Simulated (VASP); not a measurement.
Computed with revPBE GGA, VASP's PBE PAW potentials (set 64) (plane waves; VASP).

Input for VASP

### INCAR
```
ALGO = Normal
EDIFF = 1E-7
ENCUT = 520
GGA = RE
ICHARG = 11
ISMEAR = 0
LASPH = .TRUE.
LCHARG = .FALSE.
LORBIT = 11
LREAL = .FALSE.
LWAVE = .FALSE.
NELM = 100
PREC = Accurate
SIGMA = 0.05
SYSTEM = Be
```

**POSCAR**
```
Be
1
    1.1423714121    -1.9786451534     0.0000000000
    1.1423714121     1.9786451534     0.0000000000
    0.0000000000     0.0000000000     3.5814453165
Be
2
Direct
  0.3333330000   0.6666670000   0.2500000000
  0.6666670000   0.3333330000   0.7500000000
```

**KPOINTS**
```
k-points along high-symmetry lines
10
Line-mode
Reciprocal
  0.000000   0.000000   0.000000 ! GAMMA
  0.000000   0.500000   0.000000 ! M

  0.000000   0.500000   0.000000 ! M
 -0.333333   0.666667   0.000000 ! K

 -0.333333   0.666667   0.000000 ! K
  0.000000   0.000000   0.000000 ! GAMMA

  0.000000   0.000000   0.000000 ! GAMMA
  0.000000   0.000000   0.500000 ! A

  0.000000   0.000000   0.500000 ! A
  0.000000   0.500000   0.500000 ! L

  0.000000   0.500000   0.500000 ! L
 -0.333333   0.666667   0.500000 ! H

 -0.333333   0.666667   0.500000 ! H
  0.000000   0.000000   0.500000 ! A

  0.000000   0.500000   0.500000 ! L
  0.000000   0.500000   0.000000 ! M

 -0.333333   0.666667   0.500000 ! H
 -0.333333   0.666667   0.000000 ! K
```

POTCAR, in this order: Be (PBE.64 set). Program: vasp_std. Read from the step before: CHGCAR.

The resulting files:

### OUTCAR
```
 ion  position               nearest neighbor table
   1  0.333  0.667  0.250-   2 2.22   2 2.22   2 2.22   2 2.22   2 2.22   2 2.22
   2  0.667  0.333  0.750-   1 2.22   1 2.22   1 2.22   1 2.22   1 2.22   1 2.22
  LATTYP: Found a hexagonal cell.
 ALAT       =     2.2847426740
 C/A-ratio  =     1.5675486598
 Subroutine PRICEL returns:
 Original cell was already a primitive cell.
 Subroutine GETGRP returns: Found 24 space group operations
The static configuration has the point symmetry D_3d.
 The point group associated with its full space group is D_6h.
The dynamic configuration has the point symmetry D_3d.
 Subroutine INISYM returns: Found 24 space group operations
   k-points           NKPTS =     90   k-points in BZ     NKDIM =     90   number of bands    NBANDS=      6
   number of dos      NEDOS =    301   number of ions     NIONS =      2
   total plane-waves  NPLWV =   9072
   dimension x,y,z NGX =    18 NGY =   18 NGZ =   28
   dimension x,y,z NGXF=    36 NGYF=   36 NGZF=   56
   ions per type =               2
   PREC   = accura    normal or accurate (medium, high low for compatibility)
   ISTART =      0    job   : 0-new  1-cont  2-samecut
   ICHARG =     11    charge: 1-file 2-atom 10-const
   ISPIN  =      1    spin polarized calculation?
   LNONCOLLINEAR =      F non collinear calculations
   LSORBIT =      F    spin-orbit coupling
   INIWAV =      1    electr: 0-lowe 1-rand  2-diag
   ENCUT  =  520.0 eV  38.22 Ry    6.18 a.u.   4.25  4.25  6.66*2*pi/ulx,y,z
   NELM   =    100;   NELMIN=  2; NELMDL= -5     # of ELM steps
   EDIFF  = 0.1E-06   stopping-criterion for ELM
   LREAL  =      F    real-space projection
   NLSPLINE    = F    spline interpolate recip. space projectors
   LMAXMIX     =    2 max onsite mixed and CHGCAR
   VOSKOWN=      0    Vosko Wilk Nusair interpolation
   EDIFFG = 0.1E-05   stopping-criterion for IOM
   NSW    =      0    number of steps for IOM
   NBLOCK =      1;   KBLOCK =      1    inner block; outer block
   IBRION =     -1    ionic relax: 0-MD 1-quasi-New 2-CG
   NFREE  =      0    steps in history (QN), initial steepest desc. (CG)
   ISIF   =      2    stress and relaxation
   ISYM   =      2    0-nonsym 1-usesym 2-fastsym
   TEIN   =    0.0    initial temperature
   TEBEG  =    0.0;   TEEND  =   0.0 temperature during run
   SMASS  =  -3.00    Nose mass-parameter (am)
   PSTRESS=    0.0 pullay stress
   NELECT =       4.0000    total number of electrons
   EFERMI =   0.00;   METHOD = LEGACY
   ISMEAR =     0;   SIGMA  =   0.05  broadening in eV -4-tet -1-fermi 0-gaus
   IALGO  =     38    algorithm
   LDIAG  =      T    sub-space diagonalisation (order eigenvalues)
   IMIX   =      4    mixing-type and parameters
     AMIX     =   0.40;   BMIX     =  1.00
     AMIX_MAG =   1.60;   BMIX_MAG =  1.00
     AMIN     =   0.10
   GGA     = RE    functional components
   VOSKOWN =     0    Vosko Wilk Nusair interpolation
   LHFCALC =     F    Hartree Fock is set to
   LHFONE  =     F    Hartree Fock one center treatment
   AEXX    =    0.0000 exact exchange contribution
   IVDW    =     0    specifies the selected vdW correction
   LEPSILON=     F    determine dielectric tensor
   LRPA    =     F    only Hartree local field effects (RPA)
  energy-cutoff  :      520.00
  volume of cell :       16.19
      direct lattice vectors                 reciprocal lattice vectors
     1.142371412 -1.978645153  0.000000000     0.437686023 -0.252698165  0.000000000
     1.142371412  1.978645153  0.000000000     0.437686023  0.252698165  0.000000000
     0.000000000  0.000000000  3.581445316     0.000000000  0.000000000  0.279216884
 k-point     1 :   0.0000 0.0000 0.0000  plane waves:     439
 k-point     2 :   0.0000 0.0556 0.0000  plane waves:     427
 k-point     3 :   0.0000 0.1111 0.0000  plane waves:     425
 k-point     4 :   0.0000 0.1667 0.0000  plane waves:     437
 k-point     5 :   0.0000 0.2222 0.0000  plane waves:     437
 k-point     6 :   0.0000 0.2778 0.0000  plane waves:     437
 k-point     7 :   0.0000 0.3333 0.0000  plane waves:     440
 k-point     8 :   0.0000 0.3889 0.0000  plane waves:     438
...
```

File OSZICAR:
```
       N       E                     dE             d eps       ncg     rms          rms(c)
DAV:   1    -0.157995873729E+01   -0.15800E+01   -0.16924E+03  1080   0.527E+02
DAV:   2    -0.626516025664E+01   -0.46852E+01   -0.44732E+01  1776   0.611E+01
DAV:   3    -0.629255327595E+01   -0.27393E-01   -0.27333E-01  1332   0.423E+00
DAV:   4    -0.629257670823E+01   -0.23432E-04   -0.23433E-04  1590   0.128E-01
DAV:   5    -0.629257673455E+01   -0.26324E-07   -0.26634E-07  1326   0.257E-03
DAV:   6    -0.629257673471E+01   -0.16244E-09   -0.12552E-09  1572   0.138E-04
   1 F= -.62925767E+01 E0= -.62909613E+01  d E =-.323096E-02
```

OUTCAR:
```
 val. band max:        5.8808812561   @ k =  -0.3333   0.6667   0.0000

 cond. band min:       6.1424414896   @ k =   0.0000   0.3889   0.0000



 k-point     1 :       0.0000    0.0000    0.0000
  band No.  band energies     occupation
      1      -4.3517      2.00000
      2       2.6029      2.00000
      3       7.9882      0.00000
      4      22.6611      0.00000
      5      22.6611      0.00000
      6      25.4904      0.00000

 k-point     2 :       0.0000    0.0556    0.0000
  band No.  band energies     occupation
      1      -4.2635      2.00000
      2       2.7170      2.00000
      3       8.0172      0.00000
      4      21.9158      0.00000
      5      22.1051      0.00000
      6      25.5288      0.00000

 k-point     3 :       0.0000    0.1111    0.0000
  band No.  band energies     occupation
      1      -3.9986      2.00000
      2       3.0589      2.00000
      3       8.0982      0.00000
      4      20.1148      0.00000
      5      20.9984      0.00000
      6      25.4457      0.00000

 k-point     4 :       0.0000    0.1667    0.0000
  band No.  band energies     occupation
      1      -3.5570      2.00000
      2       3.6277      2.00000
      3       8.2063      0.00000
      4      17.9154      0.00000
      5      19.8301      0.00000
      6      25.1619      0.00000

 k-point     5 :       0.0000    0.2222    0.0000
  band No.  band energies     occupation
      1      -2.9387      2.00000
      2       4.4209      2.00000
      3       8.2695      0.00000
      4      15.7606      0.00000
      5      18.7591      0.00000
      6      23.8181      0.00000

 k-point     6 :       0.0000    0.2778    0.0000
  band No.  band energies     occupation
      1      -2.1451      2.00000
      2       5.4343      2.00000
      3       8.1026      0.00000
      4      14.0144      0.00000
      5      17.8459      0.00000
      6      21.4077      0.00000

...
```

The density is held fixed in this step, so its total energy and stress have no physical meaning.

The solid is Be in the hcp structure, relaxed first. It is a metal: the band maximum and minimum printed above come from filling the levels at the k-points of the path alone, and the space between them is no band gap.
